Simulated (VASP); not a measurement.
# BeTe (space group P6_3mc): computed properties

These are r2SCAN meta-GGA, VASP's PBE PAW potentials (set 64) (plane waves; VASP 6.6.1) values and carry that method's errors.

- space group: P6_3mc (186)
- cell: a = 3.991 Å, b = 3.991 Å, c = 6.585 Å, α = 90.00°, β = 90.00°, γ = 120.00°
- volume per atom: 22.71 Å^3/atom
- band gap (over mesh and band path): 2.57 eV
- smallest direct gap (over mesh and band path): 3.19 eV
- band-edge character without spin-orbit coupling: indirect, Γ to M
- band gap with spin-orbit coupling: 2.27 eV
- density: 4.99 g/cm³
- mean ε∞ (independent particles): 6.94

```cif
data_Be2Te2
_chemical_formula_sum 'Be2 Te2'
_space_group_name_H-M_alt 'P 1'
_space_group_IT_number 1
_cell_length_a 3.99136
_cell_length_b 3.99136
_cell_length_c 6.58481
_cell_angle_alpha 90.000
_cell_angle_beta 90.000
_cell_angle_gamma 120.000
loop_
_space_group_symop_operation_xyz
  'x, y, z'
loop_
_atom_site_label
_atom_site_type_symbol
_atom_site_fract_x
_atom_site_fract_y
_atom_site_fract_z
_atom_site_occupancy
Be1 Be 0.66667 0.33333 0.50059 1
Be2 Be 0.33333 0.66667 0.00059 1
Te1 Te 0.66667 0.33333 0.87441 1
Te2 Te 0.33333 0.66667 0.37441 1
```

Unless said otherwise, spin-orbit coupling is left out, though it shifts the bands of the heavy elements here.

The structure comes from a computed database's BeTe entry (P6_3mc); how it stands against other phases isn't given here. It was relaxed first. Symmetry was kept, so distortions that lower it aren't found.
